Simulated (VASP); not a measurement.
# K₁₁S₆: nudged elastic band

K₁₁S₆, defect, 17 atoms in the cell. PBE, nudged elastic band; PAW potentials K_sv, S (PBE set).

Path: a K atom hops into a neighbouring K vacancy; Moving images: 1; Charge of the cell: -1.

## Input

INCAR.step1:
```
PREC     = Normal         # precision mode
ENCUT    = 300            # plane-wave cutoff, eV
EDIFF    = 1E-6           # SCF threshold, eV
ISMEAR   = 0              # smearing method
SIGMA    = 0.05           # smearing width, eV
LREAL    = False          # projectors in reciprocal space
LASPH    = True           # aspherical terms in the spheres
NELM     = 100            # most SCF steps
ALGO     = Normal         # electronic algorithm
LWAVE    = False          # write WAVECAR
LCHARG   = False          # write CHGCAR
ISYM     = 0            
NELECT   = 136.0        
IBRION   = 2              # ionic algorithm
NSW      = 100            # ionic steps
ISIF     = 2              # what is computed and relaxed
EDIFFG   = -0.02          # ionic threshold
POTIM    = 0.5            # step
KPAR     = 8             
```

INCAR.step3, as INCAR.step1 but for:
```
- IBRION = 2
- ISIF = 2
- EDIFFG = -0.02
- POTIM = 0.5
+ IBRION = 1
+ POTIM = 0.3
+ EDIFFG = -0.05
+ SPRING = -5
+ IMAGES = 1
```

KPOINTS:
```
k-points
0
Gamma
  3 3 3
```

00/POSCAR:
```
K11S6
1.0
    0.0000000000      3.7069394613      3.7069394613
    7.4138789226      0.0000000000      7.4138789226
   11.1208183839     11.1208183839      0.0000000000
K S
11 6
Direct
    0.2473558525      0.1227437741      0.4199073850
    0.2491328870      0.1248092313      0.7507242378
    0.2495245407      0.6317912604      0.0791518936
    0.2618780880      0.6284027190      0.4064774165
    0.2413583099      0.6195234496      0.7594029542
    0.7873704794      0.3567459071      0.2372411125
    0.7480312882      0.3801179871      0.5812565099
    0.7403029376      0.3421918859      0.9450438473
    0.7443367015      0.9155849833      0.2266876867
    0.7488336172      0.8677691568      0.5889544932
    0.7238986808      0.8898619475      0.9241795833
    0.0223234091      0.9915596088      0.9907608664
    0.9878281724      0.9929013959      0.3461174785
    0.9990270006      0.0019675929      0.6660198579
    0.9893481640      0.5137926083      0.9979307100
    0.0083319017      0.4973950513      0.3294678258
    0.0011179695      0.4978414407      0.6673428081
```

01/POSCAR:
```
K11S6
1.0
    0.0000000000      3.7069394613      3.7069394613
    7.4138789226      0.0000000000      7.4138789226
   11.1208183839     11.1208183839      0.0000000000
K S
11 6
Direct
    0.2388034985      0.1476300088      0.4090045503
    0.2358558099      0.1297045460      0.7563076020
    0.2379023483      0.6154456975      0.0978017572
    0.2543052168      0.6266321686      0.4127274198
    0.2315410165      0.6332477989      0.7567956376
    0.9852904498      0.2573364481      0.1715718094
    0.7347594976      0.3850141969      0.5868432660
    0.7317479498      0.3670635128      0.9341325773
    0.7327100749      0.8992583554      0.2453336589
    0.7389993590      0.8814770699      0.5863344159
    0.7163355006      0.8880816123      0.9304186944
   -0.0077066228      1.0044198978      1.0022061358
    0.9845159163      0.9969049240      0.3456659627
    0.9842123372      0.0094224851      0.6709020592
    0.9860464983      0.5177903318      0.9974621731
   -0.0216557803      0.5102820942      0.3409279374
   -0.0136630705      0.5052888518      0.6722310098
```

02/POSCAR:
```
K11S6
1.0
    0.0000000000      3.7069394613      3.7069394613
    7.4138789226      0.0000000000      7.4138789226
   11.1208183839     11.1208183839      0.0000000000
K S
11 6
Direct
    0.2302511446      0.1725162436      0.3981017157
    0.2225787328      0.1345998606      0.7618909661
    0.2262801559      0.5991001347      0.1164516209
    0.2467323456      0.6248616182      0.4189774231
    0.2217237231      0.6469721482      0.7541883209
    1.1832104202      0.1579269891      0.1059025063
    0.7214877071      0.3899104068      0.5924300221
    0.7231929620      0.3919351396      0.9232213072
    0.7210834483      0.8829317276      0.2639796311
    0.7291651008      0.8951849830      0.5837143386
    0.7087723204      0.8863012772      0.9366578054
   -0.0377366547      1.0172801867      1.0136514053
    0.9812036603      1.0009084520      0.3452144468
    0.9693976737      0.0168773773      0.6757842606
    0.9827448326      0.5217880554      0.9969936362
   -0.0516434623      0.5231691370      0.3523880490
   -0.0284441104      0.5127362630      0.6771192115
```

POSCAR.step1:
```
K11S6
1.0
    0.0000000000      3.7069394613      3.7069394613
    7.4138789226      0.0000000000      7.4138789226
   11.1208183839     11.1208183839      0.0000000000
K S
11 6
Direct
    0.2500000000      0.1250000000      0.4166666667
    0.2500000000      0.1250000000      0.7500000000
    0.2500000000      0.6250000000      0.0833333333
    0.2500000000      0.6250000000      0.4166666667
    0.2500000000      0.6250000000      0.7500000000
    0.7500000000      0.3750000000      0.2500000000
    0.7500000000      0.3750000000      0.5833333333
    0.7500000000      0.3750000000      0.9166666667
    0.7500000000      0.8750000000      0.2500000000
    0.7500000000      0.8750000000      0.5833333333
    0.7500000000      0.8750000000      0.9166666667
    0.0000000000      0.0000000000      0.0000000000
    0.0000000000      0.0000000000      0.3333333333
    0.0000000000      0.0000000000      0.6666666667
    0.0000000000      0.5000000000      0.0000000000
    0.0000000000      0.5000000000      0.3333333333
    0.0000000000      0.5000000000      0.6666666667
```

POSCAR.step2:
```
K11S6
1.0
    0.0000000000      3.7069394613      3.7069394613
    7.4138789226      0.0000000000      7.4138789226
   11.1208183839     11.1208183839      0.0000000000
K S
11 6
Direct
    0.2500000000      0.1250000000      0.4166666667
    0.2500000000      0.1250000000      0.7500000000
    0.2500000000      0.6250000000      0.0833333333
    0.2500000000      0.6250000000      0.4166666667
    0.2500000000      0.6250000000      0.7500000000
    1.2500000000      0.1250000000      0.0833333333
    0.7500000000      0.3750000000      0.5833333333
    0.7500000000      0.3750000000      0.9166666667
    0.7500000000      0.8750000000      0.2500000000
    0.7500000000      0.8750000000      0.5833333333
    0.7500000000      0.8750000000      0.9166666667
    0.0000000000      0.0000000000      0.0000000000
    0.0000000000      0.0000000000      0.3333333333
    0.0000000000      0.0000000000      0.6666666667
    0.0000000000      0.5000000000      0.0000000000
    0.0000000000      0.5000000000      0.3333333333
    0.0000000000      0.5000000000      0.6666666667
```

Commands (each step's output is kept before the next begins):
```
cat potpaw_PBE.64/K_sv/POTCAR potpaw_PBE.64/S/POTCAR > POTCAR
cp INCAR.step1 INCAR
cp POSCAR.step1 POSCAR
mpirun -np 8 vasp_std > vasp.out
cp POSCAR.step2 POSCAR
mpirun -np 8 vasp_std > vasp.out
# 00 and 02 hold the relaxed ends, the second shifted as a whole so that the mean position stays; the images between are interpolated (pair-distance (IDPP))
cp INCAR.step3 INCAR
mpirun -np 8 vasp_std > vasp.out
```

## Result

- Barrier (eV): 0.298
- Barrier of the reverse step (eV): 0.298
- Energy of the second end over the first (eV): 0.000
- Top of the path (share of its length): 0.50
- Length of the path (Å): 3.46
- Steps of the band: 15
- Ionic steps, all stages: 43
- Electronic steps, all stages: 414

Energy along the relaxed band:

| Image | Distance along the path (Å) | Energy above the first end (eV) | Slope along the path (eV/Å) | Largest force across the path (eV/Å) |
|---|---|---|---|---|
| 0 | 0.000 | 0.000 | relaxed end |  |
| 1 | 1.730 | 0.298 | 0.000 | 0.043 |
| 2 | 3.460 | -0.000 | relaxed end |  |

The cell is K2S (18 atoms) with one K atom missing.

The two ends have the same energy within 0.01 eV.

Limits: the cell holds 17 atoms, so the vacancy or interstitial meets its own images and the barrier isn't that of a lone defect; the cell is charged against a uniform background; the barrier compares two equally charged cells; the middle image stays on the straight, symmetric line between the sites; a way around it wasn't tried; a single image in the middle can't show two humps with a dip between them, and says nothing of the springs.

VASP 6.6.1 took 1126 s on 8 cores (Intel Xeon Platinum 8488C (Sapphire Rapids)), a shared host.
